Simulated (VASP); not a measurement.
Method: PBEsol GGA, VASP's PBE PAW potentials (set 64) (plane waves; VASP).

VASP ran on this input.

File POSCAR:
```
TlBi
1
    4.2603499209    -0.0000000000    -0.0000000000
   -2.1301749605     3.6895715781     0.0000000000
   -0.0000000000     0.0000000000     7.9683160988
Tl Bi
2 2
Direct
  0.0000000000   0.0000000000   0.0000000000
  0.0000000000   0.0000000000   0.5000000000
  0.3333330000   0.6666670000   0.2500000000
  0.6666670000   0.3333330000   0.7500000000
```

**INCAR**
```
! general
SYSTEM   =  TlBi
PREC     =  Accurate
ENCUT    =  400   ! plane-wave cut-off (eV)
LREAL    =  F
LASPH    =  T   ! aspherical one-centre terms

! electronic loop
EDIFF    =  1E-6   ! SCF stop (eV)
NELM     =  100   ! most electronic steps
ALGO     =  Normal
LMAXMIX  =  4

! smearing
ISMEAR   =  1
SIGMA    =  0.1

! functional
GGA      =  PS

! ions
IBRION   =  2   ! conjugate gradients
NSW      =  60
ISIF     =  3   ! ions, shape and volume
EDIFFG   =  -0.01

! output
LWAVE    =  F
LCHARG   =  F
```

### KPOINTS
```
Automatic mesh
0
Gamma
9 9 4
0 0 0
```

POTCAR, in this order: Tl_d Bi_d (PBE.64 set). Program: vasp_std.

What VASP printed:

**OSZICAR**
```
...
DAV:   8    -0.136338451183E+02   -0.11278E-05   -0.27272E-05  3101   0.304E-02    0.462E-03
DAV:   9    -0.136338447111E+02    0.40720E-06   -0.40060E-06  2023   0.124E-02
  14 F= -.13633845E+02 E0= -.13633741E+02  d E =-.439634E+00
       N       E                     dE             d eps       ncg     rms          rms(c)
DAV:   1    -0.148796954377E+02   -0.12459E+01   -0.55903E+01  2527   0.510E+01    0.544E+00
DAV:   2    -0.140003187872E+02    0.87938E+00   -0.15137E+00  2718   0.109E+01    0.317E+00
DAV:   3    -0.135682818746E+02    0.43204E+00   -0.96061E-01  2959   0.603E+00    0.748E-01
DAV:   4    -0.135716181804E+02   -0.33363E-02   -0.93824E-02  2522   0.213E+00    0.254E-01
DAV:   5    -0.135704386592E+02    0.11795E-02   -0.46138E-03  3814   0.620E-01    0.609E-02
DAV:   6    -0.135704308026E+02    0.78566E-05   -0.39062E-04  2638   0.138E-01    0.175E-02
DAV:   7    -0.135704313764E+02   -0.57379E-06   -0.25874E-05  2950   0.302E-02    0.649E-03
DAV:   8    -0.135704313753E+02    0.10450E-08   -0.45050E-06  2317   0.176E-02
  15 F= -.13570431E+02 E0= -.13570129E+02  d E =-.376221E+00
       N       E                     dE             d eps       ncg     rms          rms(c)
DAV:   1    -0.140882669511E+02   -0.51784E+00   -0.20155E+01  2478   0.294E+01    0.319E+00
DAV:   2    -0.137812112074E+02    0.30706E+00   -0.57202E-01  2773   0.645E+00    0.192E+00
DAV:   3    -0.136177615972E+02    0.16345E+00   -0.35727E-01  2993   0.375E+00    0.325E-01
DAV:   4    -0.136199937869E+02   -0.22322E-02   -0.34825E-02  2604   0.132E+00    0.125E-01
DAV:   5    -0.136198669604E+02    0.12683E-03   -0.11033E-03  3540   0.261E-01    0.296E-02
DAV:   6    -0.136198636793E+02    0.32811E-05   -0.76550E-05  2619   0.665E-02    0.996E-03
DAV:   7    -0.136198633586E+02    0.32073E-06   -0.64327E-06  2513   0.144E-02
  16 F= -.13619863E+02 E0= -.13619554E+02  d E =-.425653E+00
       N       E                     dE             d eps       ncg     rms          rms(c)
DAV:   1    -0.136754986973E+02   -0.55635E-01   -0.18885E+00  2487   0.912E+00    0.992E-01
DAV:   2    -0.136444628198E+02    0.31036E-01   -0.52034E-02  2780   0.203E+00    0.588E-01
DAV:   3    -0.136289318488E+02    0.15531E-01   -0.35386E-02  3039   0.130E+00    0.124E-01
DAV:   4    -0.136291413190E+02   -0.20947E-03   -0.41513E-03  2579   0.496E-01    0.439E-02
DAV:   5    -0.136291112349E+02    0.30084E-04   -0.15430E-04  3566   0.102E-01    0.121E-02
DAV:   6    -0.136291107372E+02    0.49764E-06   -0.14561E-05  2613   0.259E-02    0.323E-03
DAV:   7    -0.136291108129E+02   -0.75651E-07   -0.96638E-07  1368   0.563E-03
  17 F= -.13629111E+02 E0= -.13628766E+02  d E =-.434901E+00
       N       E                     dE             d eps       ncg     rms          rms(c)
DAV:   1    -0.138275297002E+02   -0.19842E+00   -0.42434E+00  2701   0.204E+01    0.222E+00
DAV:   2    -0.136775537230E+02    0.14998E+00   -0.32649E-01  2690   0.547E+00    0.833E-01
DAV:   3    -0.136535585232E+02    0.23995E-01   -0.94423E-02  2725   0.291E+00    0.424E-01
DAV:   4    -0.136538467347E+02   -0.28821E-03   -0.87385E-03  2383   0.480E-01    0.116E-01
DAV:   5    -0.136534707451E+02    0.37599E-03   -0.25340E-03  2658   0.408E-01    0.609E-02
DAV:   6    -0.136535059098E+02   -0.35165E-04   -0.14930E-04  2665   0.809E-02    0.234E-02
DAV:   7    -0.136535035648E+02    0.23450E-05   -0.17704E-05  2431   0.269E-02    0.774E-03
DAV:   8    -0.136535033036E+02    0.26113E-06   -0.31743E-06  1951   0.118E-02
  18 F= -.13653503E+02 E0= -.13653292E+02  d E =-.243925E-01
       N       E                     dE             d eps       ncg     rms          rms(c)
DAV:   1    -0.145890738546E+02   -0.93557E+00   -0.21839E+01  2702   0.459E+01    0.508E+00
DAV:   2    -0.137975429497E+02    0.79153E+00   -0.17778E+00  2690   0.128E+01    0.189E+00
DAV:   3    -0.136753897182E+02    0.12215E+00   -0.49535E-01  2732   0.675E+00    0.939E-01
DAV:   4    -0.136762321618E+02   -0.84244E-03   -0.40855E-02  2384   0.104E+00    0.163E-01
DAV:   5    -0.136752446785E+02    0.98748E-03   -0.94204E-03  2993   0.802E-01    0.137E-01
DAV:   6    -0.136754223881E+02   -0.17771E-03   -0.54972E-04  2506   0.171E-01    0.508E-02
DAV:   7    -0.136754105566E+02    0.11832E-04   -0.73425E-05  2711   0.676E-02    0.128E-02
DAV:   8    -0.136754106144E+02   -0.57871E-07   -0.97822E-06  2345   0.200E-02
  19 F= -.13675411E+02 E0= -.13675697E+02  d E =-.462998E-01
       N       E                     dE             d eps       ncg     rms          rms(c)
DAV:   1    -0.136784993627E+02   -0.30888E-02   -0.74777E-02  2710   0.279E+00    0.295E-01
DAV:   2    -0.136759150831E+02    0.25843E-02   -0.54953E-03  2682   0.721E-01    0.112E-01
DAV:   3    -0.136754840593E+02    0.43102E-03   -0.16372E-03  2725   0.388E-01    0.585E-02
DAV:   4    -0.136754784933E+02    0.55661E-05   -0.14997E-04  2409   0.642E-02    0.155E-02
DAV:   5    -0.136754729577E+02    0.55356E-05   -0.49813E-05  2724   0.592E-02    0.807E-03
DAV:   6    -0.136754725703E+02    0.38738E-06   -0.26628E-06  1755   0.120E-02
  20 F= -.13675473E+02 E0= -.13675731E+02  d E =-.463618E-01
       N       E                     dE             d eps       ncg     rms          rms(c)
DAV:   1    -0.136847877436E+02   -0.93148E-02   -0.26250E-01  2538   0.344E+00    0.379E-01
DAV:   2    -0.136802959525E+02    0.44918E-02   -0.77108E-03  2733   0.791E-01    0.220E-01
DAV:   3    -0.136781461002E+02    0.21499E-02   -0.49894E-03  2901   0.563E-01    0.579E-02
DAV:   4    -0.136781859999E+02   -0.39900E-04   -0.70734E-04  2532   0.216E-01    0.182E-02
DAV:   5    -0.136781779791E+02    0.80207E-05   -0.46448E-05  3770   0.622E-02    0.621E-03
DAV:   6    -0.136781773792E+02    0.59998E-06   -0.50911E-06  2489   0.205E-02
  21 F= -.13678177E+02 E0= -.13678436E+02  d E =-.270481E-02
       N       E                     dE             d eps       ncg     rms          rms(c)
DAV:   1    -0.137419131926E+02   -0.63735E-01   -0.23670E+00  2531   0.103E+01    0.113E+00
DAV:   2    -0.137013319174E+02    0.40581E-01   -0.69720E-02  2721   0.227E+00    0.663E-01
DAV:   3    -0.136817971317E+02    0.19535E-01   -0.46535E-02  2842   0.161E+00    0.170E-01
DAV:   4    -0.136820800065E+02   -0.28287E-03   -0.57409E-03  2533   0.622E-01    0.570E-02
DAV:   5    -0.136819939160E+02    0.86090E-04   -0.41183E-04  3595   0.192E-01    0.179E-02
DAV:   6    -0.136819881468E+02    0.57692E-05   -0.47085E-05  2910   0.597E-02    0.385E-03
DAV:   7    -0.136819884483E+02   -0.30148E-06   -0.27600E-06  2268   0.113E-02
  22 F= -.13681988E+02 E0= -.13682068E+02  d E =-.651588E-02
       N       E                     dE             d eps       ncg     rms          rms(c)
DAV:   1    -0.136822066354E+02   -0.21849E-03   -0.80710E-03  2539   0.608E-01    0.671E-02
DAV:   2    -0.136820649696E+02    0.14167E-03   -0.23814E-04  2777   0.148E-01    0.386E-02
DAV:   3    -0.136819992392E+02    0.65730E-04   -0.15093E-04  2861   0.103E-01    0.105E-02
DAV:   4    -0.136820012835E+02   -0.20443E-05   -0.24245E-05  2527   0.395E-02    0.312E-03
DAV:   5    -0.136820010926E+02    0.19087E-06   -0.11043E-06  1508   0.106E-02
  23 F= -.13682001E+02 E0= -.13682067E+02  d E =-.652852E-02
       N       E                     dE             d eps       ncg     rms          rms(c)
DAV:   1    -0.136823913024E+02   -0.39002E-03   -0.91854E-03  2703   0.977E-01    0.103E-01
DAV:   2    -0.136820738038E+02    0.31750E-03   -0.67607E-04  2692   0.252E-01    0.391E-02
DAV:   3    -0.136820205127E+02    0.53291E-04   -0.20083E-04  2731   0.136E-01    0.203E-02
DAV:   4    -0.136820177979E+02    0.27148E-05   -0.17709E-05  2103   0.221E-02    0.510E-03
DAV:   5    -0.136820174206E+02    0.37726E-06   -0.55157E-06  1800   0.190E-02
  24 F= -.13682017E+02 E0= -.13682083E+02  d E =-.163281E-04
```

### OUTCAR
```
------------------------ aborting loop because EDIFF is reached ----------------------------------------
  FORCE on cell =-STRESS in cart. coord.  units (eV):
  Direction    XX          YY          ZZ          XY          YZ          ZX
  --------------------------------------------------------------------------------------
  Total        0.0101071      0.0101071      0.0132833     -0.0000000      0.0000000      0.0000000
  in kB        0.1376497      0.1376497      0.1809070     -0.0000000      0.0000000      0.0000000
  external PRESSURE =       0.1520688 kB  Pullay stress =       0.0000000 kB
  volume of cell :      117.64
      direct lattice vectors                 reciprocal lattice vectors
     3.509757173  0.000000000 -0.000000000     0.284919996  0.164498628 -0.000000000
    -1.754878586  3.039539031 -0.000000000    -0.000000000  0.328997256 -0.000000000
    -0.000000000  0.000000000 11.027490783     0.000000000  0.000000000  0.090682461
 POSITION                                       TOTAL-FORCE (eV/Angst)
 -----------------------------------------------------------------------------------
      0.00000      0.00000      0.00000         0.000000     -0.000000      0.000000
     -0.00000      0.00000      5.51375         0.000000     -0.000000      0.000000
     -0.00000      2.02636      2.75687        -0.000000     -0.000000     -0.000000
      1.75488      1.01318      8.27062         0.000000      0.000000     -0.000000
 -----------------------------------------------------------------------------------
    total drift:                               -0.000000      0.000000      0.000000
  FREE ENERGIE OF THE ION-ELECTRON SYSTEM (eV)
  ---------------------------------------------------
  free  energy   TOTEN  =       -13.6820174206 eV

  energy  without entropy=      -13.6822155279  energy(sigma->0) =      -13.68208346

 reached required accuracy - stopping structural energy minimisation
```
(Selected blocks of OUTCAR.)

File CONTCAR:
```
TlBi
   1.00000000000000
     3.5097571727893002    0.0000000000093602   -0.0000000000000001
    -1.7548785864277359    3.0395390314382675   -0.0000000000000004
    -0.0000000000000000    0.0000000000000016   11.0274907827239570
  Tl              Bi
     2     2
Direct
     0.0000000000000000    0.0000000000000000    0.0000000000000000
     0.0000000000000000    0.0000000000000000    0.5000000000000000
     0.3333330000000032    0.6666669999999968    0.2500000000000000
     0.6666669999999968    0.3333330000000032    0.7500000000000000
```

Energy and stress use the plane-wave basis of the starting cell. Here the cell changed a lot (a from 4.26 to 3.51 Å, c from 7.97 to 11.03 Å), so that basis is much coarser along c than a fresh one at the same cutoff. The final lattice, energy and small stress are therefore provisional, and the relaxation has to be restarted from CONTCAR.

The structure was generated: TlBi was put into the NiAs type type (P6_3/mmc), which need not be its known phase. This run relaxes it, and it doesn't stay NiAs-like: it keeps the space group and sites, but stretches along c into a stacking of nearly close-packed layers. Symmetry was kept, so distortions that lower it aren't found. The start is the result of an earlier pass.
